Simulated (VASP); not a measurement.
IrRu:

```
CELL_PARAMETERS angstrom
2.75769 0.00000 0.00000
0.00000 2.75769 0.00000
0.00000 0.00000 3.89974
ATOMIC_POSITIONS crystal
Ru 0.96285 0.97127 0.04098
Ir 0.45915 0.47735 0.49922
```

The cell was built by a generator and needn't be a form met in nature.

The cell isn't the ideal one: atoms moved at random, drawn with an rms of 0.15 Å.

- Program: VASP 6.6.1
- Task: relaxation of the atoms
- Functional: r2SCAN
- Potentials or basis: VASP PAW PBE potentials, release 64 (Ru_pv, Ir)
- Cutoff: 520 eV
- k mesh: 7 × 7 × 5
- Occupations: methfessel-paxton, width 0.1 eV
- Spin: no spin polarisation

At the start: pressure -16.3 GPa; volume 14.83 Å³/atom.

Problem. Where does the relaxation end?

Solution. Over 8 steps the energy falls by 30.6 meV/atom; space group P4/mmm (No. 123, to 0.05 Å).

Step by step:
```
step  energy change (eV)  largest force (eV/Å)  pressure (GPa)
   1              0.0000                0.9278          -16.33
   2             -0.0509                0.2605          -19.08
   3             -0.0603                0.0859          -19.71
   4             -0.0611                0.0297          -19.76
   5             -0.0612                0.0084          -19.77
   6             -0.0612                0.0168          -19.76
   7             -0.0612                0.0075          -19.76
   8             -0.0612                0.0025          -19.77
```

Final structure:
```yaml
crystal:
  lattice:
    - [2.75769, 0.00000, 0.00000]
    - [0.00000, 2.75769, 0.00000]
    - [0.00000, 0.00000, 3.89974]
  atoms:
    - { symbol: Ru, position: [0.96103, 0.97426, 0.02008] }
    - { symbol: Ir, position: [0.46097, 0.47436, 0.52012] }
```

Caveat: the PAW data sets were made with another functional, which shifts forces and pressure a little.

The r2SCAN relaxation behind this (2 atoms in its input) took 6.6 min (wall time) on one MPI rank of Intel Xeon 6975P-C (Granite Rapids). The command was `mpirun -np 1 vasp_std > vasp.out`. The host was shared with other jobs.
